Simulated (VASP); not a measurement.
OSZICAR of a VASP run on GeTe (relaxed from the alpha-GeTe structure, space group R3m):

### OSZICAR
```
...
DAV:   3    -0.393492415950E+02    0.17068E-02   -0.20605E-03  1842   0.616E-01    0.473E-02
DAV:   4    -0.393492625668E+02   -0.20972E-04   -0.37044E-04  1280   0.196E-01    0.171E-02
DAV:   5    -0.393492142764E+02    0.48290E-04   -0.22314E-04  1232   0.152E-01    0.786E-03
DAV:   6    -0.393493143562E+02   -0.10008E-03   -0.83578E-05  1232   0.796E-02    0.348E-03
DAV:   7    -0.393493163773E+02   -0.20211E-05   -0.32858E-06  1376   0.178E-02    0.183E-03
DAV:   8    -0.393493163901E+02   -0.12823E-07   -0.10955E-06   898   0.103E-02
   6 F= -.39349316E+02 E0= -.39349316E+02  d E =-.154188E-02
       N       E                     dE             d eps       ncg     rms          rms(c)
DAV:   1    -0.393668518643E+02   -0.17535E-01   -0.59581E-01  1418   0.747E+00    0.900E-01
DAV:   2    -0.393563044245E+02    0.10547E-01   -0.24399E-02  1330   0.194E+00    0.525E-01
DAV:   3    -0.393504386014E+02    0.58658E-02   -0.70057E-03  1848   0.101E+00    0.908E-02
DAV:   4    -0.393505108535E+02   -0.72252E-04   -0.12513E-03  1244   0.356E-01    0.318E-02
DAV:   5    -0.393503173017E+02    0.19355E-03   -0.80178E-04  1232   0.286E-01    0.148E-02
DAV:   6    -0.393507027936E+02   -0.38549E-03   -0.30879E-04  1232   0.158E-01    0.661E-03
DAV:   7    -0.393507109684E+02   -0.81748E-05   -0.11463E-05  1370   0.328E-02    0.349E-03
DAV:   8    -0.393507100464E+02    0.92199E-06   -0.39603E-06  1268   0.196E-02
   7 F= -.39350710E+02 E0= -.39350710E+02  d E =-.293554E-02
       N       E                     dE             d eps       ncg     rms          rms(c)
DAV:   1    -0.393520730667E+02   -0.13621E-02   -0.48127E-02  1412   0.210E+00    0.256E-01
DAV:   2    -0.393512199751E+02    0.85309E-03   -0.18916E-03  1342   0.577E-01    0.149E-01
DAV:   3    -0.393507485977E+02    0.47138E-03   -0.58132E-04  1854   0.373E-01    0.260E-02
DAV:   4    -0.393507544791E+02   -0.58814E-05   -0.11780E-04  1250   0.116E-01    0.959E-03
DAV:   5    -0.393507365607E+02    0.17918E-04   -0.67597E-05  1232   0.901E-02    0.436E-03
DAV:   6    -0.393507738916E+02   -0.37331E-04   -0.29443E-05  1232   0.530E-02    0.205E-03
DAV:   7    -0.393507759455E+02   -0.20539E-05   -0.12848E-06   936   0.116E-02    0.933E-04
DAV:   8    -0.393507756736E+02    0.27194E-06   -0.45497E-07   688   0.684E-03
   8 F= -.39350776E+02 E0= -.39350776E+02  d E =-.300116E-02
       N       E                     dE             d eps       ncg     rms          rms(c)
DAV:   1    -0.393703900458E+02   -0.19614E-01   -0.33532E-01  1508   0.106E+01    0.858E-01
DAV:   2    -0.393561510032E+02    0.14239E-01   -0.23826E-02  1502   0.279E+00    0.438E-01
DAV:   3    -0.393508610177E+02    0.52900E-02   -0.10473E-02  1526   0.172E+00    0.849E-02
DAV:   4    -0.393507782530E+02    0.82765E-04   -0.10788E-03  1316   0.492E-01    0.521E-02
DAV:   5    -0.393505662961E+02    0.21196E-03   -0.67385E-04  1232   0.267E-01    0.235E-02
DAV:   6    -0.393508211557E+02   -0.25486E-03   -0.40234E-04  1232   0.174E-01    0.128E-02
DAV:   7    -0.393508377362E+02   -0.16580E-04   -0.91019E-06  1328   0.281E-02    0.513E-03
DAV:   8    -0.393508435650E+02   -0.58288E-05   -0.44069E-06  1250   0.165E-02    0.273E-03
DAV:   9    -0.393508449046E+02   -0.13396E-05   -0.15216E-06  1048   0.151E-02    0.998E-04
DAV:  10    -0.393508453003E+02   -0.39571E-06   -0.26577E-07   628   0.599E-03
   9 F= -.39350845E+02 E0= -.39350845E+02  d E =-.696267E-04
       N       E                     dE             d eps       ncg     rms          rms(c)
DAV:   1    -0.393553541850E+02   -0.45093E-02   -0.73071E-02  1508   0.485E+00    0.407E-01
DAV:   2    -0.393521817631E+02    0.31724E-02   -0.53006E-03  1502   0.134E+00    0.207E-01
DAV:   3    -0.393510302020E+02    0.11516E-02   -0.22693E-03  1526   0.821E-01    0.412E-02
DAV:   4    -0.393510055924E+02    0.24610E-04   -0.24282E-04  1310   0.231E-01    0.247E-02
DAV:   5    -0.393509550022E+02    0.50590E-04   -0.16296E-04  1232   0.129E-01    0.112E-02
DAV:   6    -0.393510180580E+02   -0.63056E-04   -0.86362E-05  1232   0.784E-02    0.593E-03
DAV:   7    -0.393510185358E+02   -0.47779E-06   -0.16740E-06  1240   0.135E-02
  10 F= -.39351019E+02 E0= -.39351019E+02  d E =-.242862E-03
       N       E                     dE             d eps       ncg     rms          rms(c)
DAV:   1    -0.393512433385E+02   -0.22528E-03   -0.40152E-03  1508   0.115E+00    0.950E-02
DAV:   2    -0.393510692981E+02    0.17404E-03   -0.29675E-04  1502   0.315E-01    0.482E-02
DAV:   3    -0.393510095226E+02    0.59776E-04   -0.12481E-04  1526   0.192E-01    0.988E-03
DAV:   4    -0.393510079510E+02    0.15716E-05   -0.10305E-05  1406   0.501E-02    0.589E-03
DAV:   5    -0.393510065517E+02    0.13993E-05   -0.45468E-06  1232   0.245E-02    0.254E-03
DAV:   6    -0.393510061329E+02    0.41882E-06   -0.65871E-06  1232   0.207E-02
  11 F= -.39351006E+02 E0= -.39351006E+02  d E =-.230459E-03
       N       E                     dE             d eps       ncg     rms          rms(c)
DAV:   1    -0.393510413523E+02   -0.34801E-04   -0.45464E-04  1508   0.385E-01    0.319E-02
DAV:   2    -0.393510217782E+02    0.19574E-04   -0.31676E-05  1496   0.104E-01    0.164E-02
DAV:   3    -0.393510133799E+02    0.83983E-05   -0.14829E-05  1520   0.643E-02    0.300E-03
DAV:   4    -0.393510134039E+02   -0.24037E-07   -0.24527E-06  1232   0.204E-02
  12 F= -.39351013E+02 E0= -.39351013E+02  d E =-.237730E-03
       N       E                     dE             d eps       ncg     rms          rms(c)
DAV:   1    -0.393510154303E+02   -0.20504E-05   -0.87330E-05  1508   0.166E-01    0.142E-02
DAV:   2    -0.393510120709E+02    0.33594E-05   -0.84031E-06  1424   0.486E-02    0.717E-03
DAV:   3    -0.393510111334E+02    0.93749E-06   -0.30943E-06  1106   0.301E-02
  13 F= -.39351011E+02 E0= -.39351011E+02  d E =-.235460E-03
       N       E                     dE             d eps       ncg     rms          rms(c)
DAV:   1    -0.393523220657E+02   -0.13100E-02   -0.26092E-02  1532   0.272E+00    0.226E-01
DAV:   2    -0.393513973659E+02    0.92470E-03   -0.18283E-03  1502   0.772E-01    0.117E-01
DAV:   3    -0.393510286511E+02    0.36871E-03   -0.71647E-04  1528   0.479E-01    0.231E-02
DAV:   4    -0.393510199830E+02    0.86681E-05   -0.10996E-04  1316   0.150E-01    0.121E-02
DAV:   5    -0.393510143184E+02    0.56646E-05   -0.61735E-05  1232   0.712E-02    0.676E-03
DAV:   6    -0.393510330219E+02   -0.18704E-04   -0.15951E-05  1232   0.336E-02    0.383E-03
DAV:   7    -0.393510332459E+02   -0.22395E-06   -0.13278E-06   850   0.126E-02
  14 F= -.39351033E+02 E0= -.39351033E+02  d E =-.221125E-04
       N       E                     dE             d eps       ncg     rms          rms(c)
DAV:   1    -0.393513971566E+02   -0.36413E-03   -0.72726E-03  1532   0.143E+00    0.120E-01
DAV:   2    -0.393511401934E+02    0.25696E-03   -0.50667E-04  1496   0.399E-01    0.622E-02
DAV:   3    -0.393510389257E+02    0.10127E-03   -0.19747E-04  1534   0.247E-01    0.123E-02
DAV:   4    -0.393510366066E+02    0.23191E-05   -0.33042E-05  1286   0.812E-02    0.640E-03
DAV:   5    -0.393510336544E+02    0.29522E-05   -0.21514E-05  1232   0.420E-02    0.367E-03
DAV:   6    -0.393510410535E+02   -0.73991E-05   -0.44830E-06  1232   0.183E-02    0.206E-03
DAV:   7    -0.393510410850E+02   -0.31514E-07   -0.68283E-07   646   0.879E-03
  15 F= -.39351041E+02 E0= -.39351041E+02  d E =-.299515E-04
       N       E                     dE             d eps       ncg     rms          rms(c)
DAV:   1    -0.393511089598E+02   -0.67906E-04   -0.13041E-03  1532   0.607E-01    0.506E-02
DAV:   2    -0.393510621726E+02    0.46787E-04   -0.90777E-05  1502   0.170E-01    0.263E-02
DAV:   3    -0.393510422889E+02    0.19884E-04   -0.35625E-05  1514   0.106E-01    0.516E-03
DAV:   4    -0.393510418322E+02    0.45668E-06   -0.62086E-06  1292   0.354E-02
  16 F= -.39351042E+02 E0= -.39351042E+02  d E =-.306988E-04
       N       E                     dE             d eps       ncg     rms          rms(c)
DAV:   1    -0.393510756152E+02   -0.33326E-04   -0.74454E-04  1532   0.456E-01    0.384E-02
DAV:   2    -0.393510510430E+02    0.24572E-04   -0.57835E-05  1496   0.132E-01    0.199E-02
DAV:   3    -0.393510419640E+02    0.90790E-05   -0.20368E-05  1528   0.806E-02    0.391E-03
DAV:   4    -0.393510422702E+02   -0.30617E-06   -0.18994E-06   862   0.200E-02
  17 F= -.39351042E+02 E0= -.39351042E+02  d E =-.311368E-04
       N       E                     dE             d eps       ncg     rms          rms(c)
DAV:   1    -0.393510573477E+02   -0.15384E-04   -0.26742E-04  1532   0.275E-01    0.233E-02
DAV:   2    -0.393510474384E+02    0.99093E-05   -0.19091E-05  1502   0.784E-02    0.120E-02
DAV:   3    -0.393510429508E+02    0.44876E-05   -0.74340E-06  1424   0.490E-02    0.224E-03
DAV:   4    -0.393510427727E+02    0.17811E-06   -0.13324E-06   750   0.175E-02
  18 F= -.39351043E+02 E0= -.39351043E+02  d E =-.316393E-04
       N       E                     dE             d eps       ncg     rms          rms(c)
DAV:   1    -0.393511156236E+02   -0.72673E-04   -0.10695E-02  1552   0.102E+00    0.595E-02
DAV:   2    -0.393510882470E+02    0.27377E-04   -0.29137E-04  1496   0.213E-01    0.328E-02
DAV:   3    -0.393510667307E+02    0.21516E-04   -0.71615E-05  1502   0.138E-01    0.596E-03
DAV:   4    -0.393510709101E+02   -0.41794E-05   -0.15137E-05  1244   0.489E-02    0.334E-03
DAV:   5    -0.393510708685E+02    0.41614E-07   -0.59007E-06  1232   0.287E-02
  19 F= -.39351071E+02 E0= -.39351071E+02  d E =-.280958E-04
```

Problem. Which electronic solver shows in the log?

Solution. It is blocked Davidson (ALGO = Normal, or the opening steps of other solvers). The INCAR had ALGO = Normal.

Problem. Can the final energy be trusted as converged?

Solution. The run converged. It stopped with EDIFF = 1E-6, NELM = 100, NSW = 60 and EDIFFG = -0.01 after 19 ionic steps (r2SCAN meta-GGA, plane waves, VASP's PBE PAW potentials (set 64)). Energy and stress use the plane-wave basis of the starting cell.

The structure is alpha-GeTe (R3m), the known ferroelectric phase of GeTe at room temperature. This run relaxes it. Symmetry was kept, so distortions that lower it aren't found.
